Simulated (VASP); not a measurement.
Computed with PBE GGA, VASP's PBE PAW potentials (set 64) (plane waves; VASP 6.6.1).

VASP ran on this input.

### INCAR
```
ALGO  =  Normal
NFREE  =  2
SYSTEM  =  TlCl
LCHARG  =  F
IBRION  =  6   # finite differences
ENCUT  =  530   # plane-wave cut-off (eV)
ISMEAR  =  0
POTIM  =  0.015   # step
SIGMA  =  0.05   # width (eV)
LASPH  =  T   # aspherical one-centre terms
GGA  =  PE   # PBE
LWAVE  =  F
NELM  =  100
PREC  =  Accurate
EDIFF  =  1E-7
NSW  =  1   # most ionic steps
LREAL  =  F
LMAXMIX  =  4   # l cut-off of mixed one-centre charges
ISIF  =  3   # ions, shape and volume
```

**KPOINTS**
```
Automatic mesh
0
Gamma
6 6 6
0 0 0
```

POSCAR:
```
TlCl
3.8932630
  0.9999998779   0.0000000000   0.0000000000
  0.0000000000   0.9999998779   0.0000000000
  0.0000000000   0.0000000000   0.9999998779
Tl Cl
1 1
Cart
  0.0000000000   0.0000000000   0.0000000000
  0.4999999390   0.4999999390   0.4999999390
```

POTCAR, in this order: Tl_d Cl (PBE.64 set). Program: vasp_std.

Output

File OUTCAR:
```
 ion  position               nearest neighbor table
   1  0.000  0.000  0.000-   2 3.37   2 3.37   2 3.37   2 3.37   2 3.37   2 3.37   2 3.37   2 3.37
  LATTYP: Found a simple cubic cell.
 ALAT       =     3.8932625248
 Subroutine PRICEL returns:
 Original cell was already a primitive cell.
 Subroutine GETGRP returns: Found 48 space group operations
The static configuration has the point symmetry O_h .
The dynamic configuration has the point symmetry O_h .
 Subroutine INISYM returns: Found 48 space group operations
 Subroutine IBZKPT returns following result:
 Found     20 irreducible k-points:

 Following reciprocal coordinates:
            Coordinates               Weight
  0.000000  0.000000  0.000000      1.000000
  0.166667  0.000000  0.000000      6.000000
  0.333333  0.000000  0.000000      6.000000
  0.500000  0.000000  0.000000      3.000000
  0.166667  0.166667  0.000000     12.000000
  0.333333  0.166667  0.000000     24.000000
  0.500000  0.166667  0.000000     12.000000
  0.333333  0.333333  0.000000     12.000000
  0.500000  0.333333  0.000000     12.000000
  0.500000  0.500000  0.000000      3.000000
  0.166667  0.166667  0.166667      8.000000
  0.333333  0.166667  0.166667     24.000000
  0.500000  0.166667  0.166667     12.000000
  0.333333  0.333333  0.166667     24.000000
  0.500000  0.333333  0.166667     24.000000
  0.500000  0.500000  0.166667      6.000000
  0.333333  0.333333  0.333333      8.000000
  0.500000  0.333333  0.333333     12.000000
  0.500000  0.500000  0.333333      6.000000
  0.500000  0.500000  0.500000      1.000000
 Subroutine IBZKPT_HF returns following result:
   k-points           NKPTS =     20   k-points in BZ     NKDIM =     20   number of bands    NBANDS=     14
   number of dos      NEDOS =    301   number of ions     NIONS =      2
   total plane-waves  NPLWV =  27000
   dimension x,y,z NGX =    30 NGY =   30 NGZ =   30
...
```

File OUTCAR:
```


   1 f  =    0.682085 THz     4.285670 2PiTHz   22.751923 cm-1     2.820878 meV

   2 f  =    0.682085 THz     4.285670 2PiTHz   22.751923 cm-1     2.820878 meV

   3 f  =    0.682085 THz     4.285670 2PiTHz   22.751923 cm-1     2.820878 meV

   4 f/i=    0.010858 THz     0.068221 2PiTHz    0.362172 cm-1     0.044904 meV

   5 f/i=    0.010858 THz     0.068221 2PiTHz    0.362172 cm-1     0.044904 meV

   6 f/i=    0.010858 THz     0.068221 2PiTHz    0.362172 cm-1     0.044904 meV

 ELASTIC MODULI CONTR FROM IONIC RELAXATION (kBar)
 Direction    XX          YY          ZZ          XY          YZ          ZX
 --------------------------------------------------------------------------------
 XX           0.0000      0.0000      0.0000      0.0000      0.0000      0.0000
 YY           0.0000      0.0000      0.0000      0.0000      0.0000      0.0000
 ZZ           0.0000      0.0000      0.0000      0.0000      0.0000      0.0000
 XY           0.0000      0.0000      0.0000      0.0000      0.0000      0.0000
 YZ           0.0000      0.0000      0.0000      0.0000      0.0000      0.0000
 ZX           0.0000      0.0000      0.0000      0.0000      0.0000      0.0000
 --------------------------------------------------------------------------------

 TOTAL ELASTIC MODULI (kBar)
 Direction    XX          YY          ZZ          XY          YZ          ZX
 --------------------------------------------------------------------------------
 XX         407.9244    137.1952    137.1952      0.0000      0.0000     -0.0000
 YY         137.1952    407.9244    137.1952     -0.0000      0.0000      0.0000
 ZZ         137.1952    137.1952    407.9244      0.0000     -0.0000      0.0000
 XY           0.0000     -0.0000      0.0000     57.3170      0.0000      0.0000
 YZ           0.0000      0.0000     -0.0000      0.0000     57.3170      0.0000
 ZX          -0.0000      0.0000      0.0000      0.0000      0.0000     57.3170
 --------------------------------------------------------------------------------
```
(Selected blocks of OUTCAR.)

The compound is TlCl in the CsCl type structure. It was relaxed first.
